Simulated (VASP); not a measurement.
# LuSb (anti NiAs type) (P6_3/mmc) in VASP: a series of runs

Runs on LuSb (anti NiAs type). Level: LDA. Tasks: single point.

Everything below comes from runs of VASP 6.6.1. Logs are shortened: lines on timing, memory, paths and dates and some standing lists are left out, and cuts for length are marked.

### Step 1. The cell of the first run

The structure is hexagonal, space group P6_3/mmc (No. 194). Conventional cell: a = 3.868 Å, b = 3.868 Å, c = 5.842 Å, α = 90.00°, β = 90.00°, γ = 120.00°. Sb (site symmetry -3m) has 6 Lu at 2.67 Å and 2 Sb at 2.92 Å within 3.5 Å. Lu (site symmetry -6m2) has 6 Sb at 2.67 Å within 3.5 Å.

### Step 2. Single point, LDA

File INCAR:

```
SYSTEM = LuSb
  PREC = Accurate
  ENCUT = 520
  EDIFF = 1E-6
  ISMEAR = -1
  SIGMA = 0.1
  LREAL = .FALSE.
  LASPH = .TRUE.
  NELM = 80
  ALGO = Normal
  ISIF = 2
  LWAVE = .FALSE.
  LCHARG = .FALSE.
  GGA = CA
  NBANDS = 38
```

File KPOINTS:

```
Automatic mesh
0
G
  9 9 5
  0 0 0
```

File POSCAR:

```
LuSb
1.0
    3.8679036987      0.0000000000      0.0000000000
   -1.9339518493      3.3497028624      0.0000000000
    0.0000000000      0.0000000000      5.8417765734
Sb Lu
2 2
Direct
    0.0000000000      0.0000000000      0.0000000000
    0.0000000000      0.0000000000      0.5000000000
    0.3333333333      0.6666666667      0.2500000000
    0.6666666667      0.3333333333      0.7500000000
```

Potentials or basis: VASP PAW PBE potentials, release 64 (Sb, Lu).

Started as:

```console
$ cat potpaw_PBE.64/Sb/POTCAR potpaw_PBE.64/Lu/POTCAR > POTCAR
$ mpirun -np 1 vasp_std > vasp.out
```

OUTCAR:

```text
SYSTEM = LuSb
   PREC = Accurate
   ENCUT = 520
   EDIFF = 1E-6
   ISMEAR = -1
   LREAL = .FALSE.
   LASPH = .TRUE.
   NELM = 80
   ISIF = 2
   GGA = CA

 ion  position               nearest neighbor table
   1  0.000  0.000  0.000-   3 2.67   4 2.67   3 2.67   4 2.67   4 2.67   3 2.67   2 2.92   2 2.92

   2  0.000  0.000  0.500-   3 2.67   4 2.67   3 2.67   4 2.67   4 2.67   3 2.67   1 2.92   1 2.92

   3  0.333  0.667  0.250-   1 2.67   2 2.67   1 2.67   2 2.67   1 2.67   2 2.67   4 3.68   4 3.68
                             4 3.68   4 3.68   4 3.68   4 3.68
   4  0.667  0.333  0.750-   1 2.67   2 2.67   1 2.67   2 2.67   1 2.67   2 2.67   3 3.68   3 3.68
                             3 3.68   3 3.68   3 3.68   3 3.68

  LATTYP: Found a hexagonal cell.
 ALAT       =     3.8679036987
 C/A-ratio  =     1.5103211012

  Lattice vectors:

 A1 = (   3.8679036987,   0.0000000000,   0.0000000000)
 A2 = (  -1.9339518493,   3.3497028624,   0.0000000000)
 A3 = (   0.0000000000,   0.0000000000,   5.8417765734)

Analysis of symmetry for initial positions (statically):
=====================================================================
 Subroutine PRICEL returns:
 Original cell was already a primitive cell.

 Routine SETGRP: Setting up the symmetry group for a
 hexagonal supercell.

 Subroutine GETGRP returns: Found 24 space group operations
 (whereof 12 operations were pure point group operations)
 out of a pool of 24 trial point group operations.

The static configuration has the point symmetry D_3d.
 The point group associated with its full space group is D_6h.

Analysis of symmetry for dynamics (positions and initial velocities):
=====================================================================
 Subroutine PRICEL returns:
 Original cell was already a primitive cell.

 Routine SETGRP: Setting up the symmetry group for a
 hexagonal supercell.

 Subroutine GETGRP returns: Found 24 space group operations
 (whereof 12 operations were pure point group operations)
 out of a pool of 24 trial point group operations.

The dynamic configuration has the point symmetry D_3d.
 The point group associated with its full space group is D_6h.

 Subroutine INISYM returns: Found 24 space group operations
 (whereof 12 operations are pure point group operations),
 and found     1 'primitive' translations

----------------------------------------------------------------------------------------

                                     Primitive cell

  volume of cell :      75.6880

  direct lattice vectors                    reciprocal lattice vectors
     3.867903699  0.000000000  0.000000000     0.258537978  0.149266971  0.000000000
    -1.933951849  3.349702862  0.000000000     0.000000000  0.298533942  0.000000000
     0.000000000  0.000000000  5.841776573     0.000000000  0.000000000  0.171180802

  length of vectors
     3.867903699  3.867903699  5.841776573     0.298533942  0.298533942  0.171180802

  position of ions in fractional coordinates (direct lattice)
     0.000000000  0.000000000  0.000000000
     0.000000000  0.000000000  0.500000000
     0.333333333  0.666666667  0.250000000
     0.666666667  0.333333333  0.750000000

  ion indices of the primitive-cell ions
   primitive index   ion index
                 1           1
                 2           2
                 3           3
                 4           4

----------------------------------------------------------------------------------------

 KPOINTS: Automatic mesh

Automatic generation of k-mesh.
 Grid dimensions read from file:
 generate k-points for:    9    9    5

 Generating k-lattice:

  Cartesian coordinates                     Fractional coordinates (reciprocal lattice)
     0.028726442  0.016585219  0.000000000     0.111111111  0.000000000  0.000000000
     0.000000000  0.033170438  0.000000000     0.000000000  0.111111111  0.000000000
     0.000000000  0.000000000  0.034236160     0.000000000  0.000000000  0.200000000

  Length of vectors
     0.033170438  0.033170438  0.034236160

  Shift w.r.t. Gamma in fractional coordinates (k-lattice)
     0.000000000  0.000000000  0.000000000

 Subroutine IBZKPT returns following result:
 ===========================================

 Found     36 irreducible k-points:

 Following reciprocal coordinates:
            Coordinates               Weight
  0.000000  0.000000  0.000000      1.000000
  0.111111  0.000000  0.000000      6.000000
  0.222222 -0.000000  0.000000      6.000000
  0.333333  0.000000  0.000000      6.000000
  0.444444 -0.000000  0.000000      6.000000
  0.111111  0.111111  0.000000      6.000000
[... 16 lines left out ...]
  0.333333  0.222222  0.200000     24.000000
  0.333333  0.333333  0.200000      4.000000
 [... further k-points ...]
   k-points           NKPTS =     36   k-points in BZ     NKDIM =     36   number of bands    NBANDS=     38
   number of dos      NEDOS =    301   number of ions     NIONS =      4
   total plane-waves  NPLWV =  43200
   dimension x,y,z NGX =    30 NGY =   30 NGZ =   48
   dimension x,y,z NGXF=    60 NGYF=   60 NGZF=   96
   ions per type =               2   2
   NGX,Y,Z   is equivalent  to a cutoff of  12.89, 12.89, 13.66 a.u.
   NGXF,Y,Z  is equivalent  to a cutoff of  25.79, 25.79, 27.32 a.u.
 SYSTEM =  LuSb
   PREC   = accura    normal or accurate (medium, high low for compatibility)
   ISTART =      0    job   : 0-new  1-cont  2-samecut
   ICHARG =      2    charge: 1-file 2-atom 10-const
   ISPIN  =      1    spin polarized calculation?
   LNONCOLLINEAR =      F non collinear calculations
   LSORBIT =      F    spin-orbit coupling
   LASPH  =      T    aspherical Exc in radial PAW
   ENCUT  =  520.0 eV  38.22 Ry    6.18 a.u.   7.19  7.19 10.86*2*pi/ulx,y,z
   NELM   =     80;   NELMIN=  2; NELMDL= -5     # of ELM steps
   EDIFF  = 0.1E-05   stopping-criterion for ELM
   LREAL  =      F    real-space projection
   EDIFFG = 0.1E-04   stopping-criterion for IOM
   NSW    =      0    number of steps for IOM
   IBRION =     -1    ionic relax: 0-MD 1-quasi-New 2-CG
   NFREE  =      0    steps in history (QN), initial steepest desc. (CG)
   ISIF   =      2    stress and relaxation
   ISYM   =      2    0-nonsym 1-usesym 2-fastsym
   POTIM  = 0.5000    time-step for ionic-motion
   TEBEG  =    0.0;   TEEND  =   0.0 temperature during run
   PSTRESS=    0.0 pullay stress
   NELECT =      60.0000    total number of electrons
   NUPDOWN=      -1.0000    fix difference up-down
   EMIN   =  10.00;   EMAX   =-10.00  energy-range for DOS
   EFERMI =   0.00;   METHOD = LEGACY
   ISMEAR =    -1;   SIGMA  =   0.10  broadening in eV -4-tet -1-fermi 0-gaus
   EFERMI_NEDOS =   21; number of points for ismear=-14 and -15
   IALGO  =     38    algorithm
   IMIX   =      4    mixing-type and parameters
     AMIX     =   0.40;   BMIX     =  1.00
     AMIX_MAG =   1.60;   BMIX_MAG =  1.00
  volume/ion in A,a.u.               =      18.92       127.69
  Fermi-wavevector in a.u.,A,eV,Ry     =   1.515129  2.863179 31.233752  2.295616
  Thomas-Fermi vector in A             =   2.624694
   LORBIT       =      0    0 simple, 1 ext, 2 COOP (PROOUT), +10 PAW based schemes
   GGA     = CA    functional components
   LHFCALC =     F    Hartree Fock is set to
   AEXX    =    0.0000 exact exchange contribution
   IVDW    =     0    specifies the selected vdW correction
   LEPSILON=     F    determine dielectric tensor
   LRPA    =     F    only Hartree local field effects (RPA)
 non-spin polarized calculation
  energy-cutoff  :      520.00
  volume of cell :       75.69
 maximum number of plane-waves:      2073
 NGX is ok and might be reduce to    30
   NGX = 15   NGY = 15   NGZ = 21

 number of electron      59.9999998 magnetization

 Free energy of the ion-electron system (eV)
  ---------------------------------------------------
  ext. energy  EPLUGINS =         0.00000000
  ---------------------------------------------------
  free energy    TOTEN  =       -20.36957646 eV

  energy without entropy =      -20.35386406  energy(sigma->0) =      -20.36172026

 E-fermi :   8.6455     XC(G=0): -12.5115

 val. band max:        8.5728787406   @ k =   0.1111   0.1111   0.2000
 cond. band min:       8.9190205456   @ k =   0.2222   0.2222   0.4000
 fundamental gap:      0.3461418049
 Fermi energy:         8.6454505696

 k-point     1 :       0.0000    0.0000    0.0000
  band No.  band energies     occupation
      1     -47.0843      2.00000
      2     -47.0673      2.00000
      3     -18.3655      2.00000
      4     -18.1239      2.00000
      5     -18.1239      2.00000
      6     -18.1201      2.00000
[... 30 lines left out ...]
     37      13.0831      0.00000
     38      16.3891      0.00000

 k-point     2 :       0.1111    0.0000    0.0000
  band No.  band energies     occupation
      1     -47.0831      2.00000
      2     -47.0667      2.00000
      3     -18.3490      2.00000
      4     -18.1761      2.00000
      5     -18.1531      2.00000
      6     -18.1272      2.00000
[... 30 lines left out ...]
     37      13.6489      0.00000
     38      14.9246      0.00000

 k-point     3 :       0.2222   -0.0000    0.0000
  band No.  band energies     occupation
      1     -47.0799      2.00000
      2     -47.0654      2.00000
      3     -18.3037      2.00000
      4     -18.2687      2.00000
      5     -18.1900      2.00000
      6     -18.1823      2.00000
[... 30 lines left out ...]
     37      14.2643      0.00000
     38      14.3205      0.00000

 k-point     4 :       0.3333    0.0000    0.0000
  band No.  band energies     occupation
      1     -47.0759      2.00000
      2     -47.0642      2.00000
      3     -18.3615      2.00000
      4     -18.2532      2.00000
      5     -18.2423      2.00000
      6     -18.2235      2.00000
[... 30 lines left out ...]
     37      13.5847      0.00000
     38      13.9365      0.00000
[... 703 lines left out ...]
      4     -18.3243      2.00000
      5     -18.2019      2.00000
      6     -18.1848      2.00000
[... 30 lines left out ...]
     37      14.1204      0.00000
     38      14.5673      0.00000

 k-point    23 :       0.3333    0.2222    0.2000
  band No.  band energies     occupation
      1     -47.0698      2.00000
      2     -47.0655      2.00000
      3     -18.4088      2.00000
      4     -18.3119      2.00000
      5     -18.2586      2.00000
      6     -18.1960      2.00000
[... 30 lines left out ...]
     37      13.6047      0.00000
     38      14.5750      0.00000

 k-point    24 :       0.3333    0.3333    0.2000
  band No.  band energies     occupation
      1     -47.0672      2.00000
      2     -47.0672      2.00000
      3     -18.4105      2.00000
      4     -18.2748      2.00000
      5     -18.2748      2.00000
      6     -18.2532      2.00000
[... 30 lines left out ...]
     37      13.7068      0.00000
     38      14.2159      0.00000

 [... further k-points ...]
[... 5 lines left out ...]
  --------------------------------------------------------------------------------------
  -------------------------------------------------------------------------------------
  Total       21.8600590     21.8600590     22.0839451      0.0000000     -0.0000000     -0.0000000
  in kB      462.7378592    462.7378592    467.4771221      0.0000000     -0.0000000     -0.0000000
  external PRESSURE =     464.3176135 kB  Pullay stress =       0.0000000 kB

 VOLUME and BASIS-vectors are now :
 -----------------------------------------------------------------------------
  energy-cutoff  :      520.00
  volume of cell :       75.69
      direct lattice vectors                 reciprocal lattice vectors
     3.867903699  0.000000000  0.000000000     0.258537978  0.149266971  0.000000000
    -1.933951849  3.349702862  0.000000000     0.000000000  0.298533942  0.000000000
     0.000000000  0.000000000  5.841776573     0.000000000  0.000000000  0.171180802

 POSITION                                       TOTAL-FORCE (eV/Angst)
 -----------------------------------------------------------------------------------
      0.00000      0.00000      0.00000         0.000000      0.000000      0.000000
      0.00000      0.00000      2.92089         0.000000      0.000000      0.000000
     -0.00000      2.23314      1.46044         0.000000      0.000000     -0.000000
      1.93395      1.11657      4.38133        -0.000000      0.000000      0.000000
 -----------------------------------------------------------------------------------
    total drift:                               -0.000000      0.000000     -0.000000

  FREE ENERGIE OF THE ION-ELECTRON SYSTEM (eV)
  ---------------------------------------------------
  free  energy   TOTEN  =       -20.3695764576 eV

  energy  without entropy=      -20.3538640593  energy(sigma->0) =      -20.36172026
```

It took 94 s on 1 thread of Intel Xeon Platinum 8488C (Sapphire Rapids), shared host; peak memory 0.23 GiB.

Results:

```yaml
Free_energy: -20.3696 eV
Pressure: 46.4 GPa
Band_gap_on_the_k_mesh: zero (bands 30 and 31 overlap by 0.50 eV)
```

Levels at points of the mesh, in eV from the Fermi level:
```
           k point  band 26  band 27  band 28  band 29  band 30  band 31  band 32  band 33  band 34  band 35
(0.00, 0.00, 0.00)    -3.20    -3.20    -0.53    -0.53     0.31     0.57     0.57     1.05     1.05     2.75
```

Caveat: the PAW data sets were made with another functional, which shifts forces and pressure a little; spin-orbit coupling is left out, which moves the levels of the heavy elements.

### Step 3. Single point, LDA

File INCAR:

```
SYSTEM = LuSb
PREC     = Accurate       ! precision mode
ENCUT    = 520            ! plane-wave cutoff, eV
EDIFF    = 1E-6           ! SCF threshold, eV
ISMEAR   = -1             ! smearing method
SIGMA    = 0.1            ! smearing width, eV
LREAL    = .False.        ! projectors in reciprocal space
LASPH    = .True.         ! aspherical terms in the spheres
NELM     = 100            ! most SCF steps
ALGO     = Normal         ! electronic algorithm
ISIF     = 2              ! what is computed and relaxed
LWAVE    = .False.        ! write WAVECAR
LCHARG   = .False.        ! write CHGCAR
GGA      = CA             ! functional
NBANDS   = 38             ! bands
```

File KPOINTS:

```
Automatic mesh
0
Gamma
  9 9 5
  0 0 0
```

POSCAR, as its differences from that of step 2:

```diff
@@ -2,3 +2,3 @@
 1.0
-    3.8679036987      0.0000000000      0.0000000000
+    3.8679036986      0.0000000000      0.0000000000
    -1.9339518493      3.3497028624      0.0000000000
```

Potentials or basis: VASP PAW PBE potentials, release 64 (Sb, Lu).

Started as:

```console
$ cat potpaw_PBE.64/Sb/POTCAR potpaw_PBE.64/Lu/POTCAR > POTCAR
$ mpirun -np 1 vasp_std > vasp.out
```

It took 77 s on 1 thread of Intel Xeon Platinum 8488C (Sapphire Rapids), shared host; peak memory 0.23 GiB.

Results (log left out):

| Property | Result |
| --- | --- |
| Free energy | -20.3696 eV |
| Pressure | 46.4 GPa |
| Band gap on the k mesh | zero (bands 30 and 31 overlap by 0.50 eV) |

Stress tensor (GPa, compression positive):
```
46.27  0.00  0.00
 0.00 46.27  0.00
 0.00  0.00 46.75
```

Levels at points of the mesh, in eV from the Fermi level:
```
           k point  band 28  band 29  band 30  band 31  band 32  band 33
(0.00, 0.00, 0.00)    -0.53    -0.53     0.31     0.57     0.57     1.05
```

Caveat: the PAW data sets were made with another functional, which shifts forces and pressure a little; spin-orbit coupling is left out, which moves the levels of the heavy elements.
